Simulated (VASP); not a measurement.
A convergence study with VASP on CoGa (CsCl type): a few settings are varied, all else stays as given below, so the limit is that of these other settings. The cell's lengths are 1 % over those of the tabulated start and one atom is moved, so it is off equilibrium.

```
CoGa
1.0
    2.90880     0.00000     0.00000
    0.00000     2.90880     0.00000
    0.00000     0.00000     2.90880
Ga Co
1 1
Direct
  0.50000   0.50000   0.50000
  0.02083   0.00000   0.00000
```

The numbers are results of PBE GGA, VASP's PBE PAW potentials (set 64) (plane waves; VASP), not measurements. The last row used: LREAL = Auto, 600 eV cut-off, 10×10×10 Γ-centred mesh, first-order Methfessel-Paxton smearing of 0.10 eV, potentials Ga_d Co.

| setting | E (eV/atom) | pressure (GPa) | largest force (eV/Å) | plane waves |
|---|---|---|---|---|
| ENCUT = 300, LREAL = .FALSE., PREC = Normal | ___ | ___ | 0.323 | 304 |
| ENCUT = 400, LREAL = .FALSE., PREC = Normal | -5.2282 | -4.89 | 0.324 | 468 |
| ENCUT = 500, LREAL = .FALSE., PREC = Normal | -5.2291 | -4.26 | 0.324 | 639 |
| ENCUT = 600, LREAL = .FALSE., PREC = Normal | -5.2289 | ___ | 0.324 | 840 |
| ENCUT = 500, LREAL = .FALSE., PREC = Accurate | -5.2291 | -4.25 | 0.324 | 639 |
| ENCUT = 600, LREAL = .FALSE., PREC = Accurate | -5.2289 | -4.32 | 0.324 | 840 |
| ENCUT = 300, LREAL = Auto, PREC = Normal | -5.2327 | -4.27 | 0.326 | 304 |
| ENCUT = 400, LREAL = Auto, PREC = Normal | -5.2289 | -4.89 | 0.337 | 468 |
| ENCUT = 500, LREAL = Auto, PREC = Normal | -5.2290 | -4.18 | 0.325 | 639 |
| ENCUT = 600, LREAL = Auto, PREC = Normal | -5.2294 | -4.23 | 0.334 | 840 |
| ENCUT = 300, LREAL = Auto, PREC = Accurate | -5.2322 | -4.41 | 0.325 | 304 |
| ENCUT = 400, LREAL = Auto, PREC = Accurate | -5.2288 | -4.87 | 0.323 | 468 |
| ENCUT = 500, LREAL = Auto, PREC = Accurate | -5.2294 | -4.26 | 0.324 | 639 |
| ENCUT = 600, LREAL = Auto, PREC = Accurate | -5.2294 | -4.34 | 0.324 | 840 |

Task: Complete the blanks.

Result: 
- ENCUT = 300, LREAL = .FALSE., PREC = Normal, E (eV/atom): -5.2325
- ENCUT = 300, LREAL = .FALSE., PREC = Normal, pressure (GPa): -4.30
- ENCUT = 600, LREAL = .FALSE., PREC = Normal, pressure (GPa): -4.31

Left out are rungs that failed or repeat a setting and relaxations that didn't move; long series are thinned to 24 rows.

The compound is CoGa in the CsCl type structure. The cell was not relaxed at this level, it is distorted from the ideal structure. The run is not spin-polarised, so no magnetic state was tried.
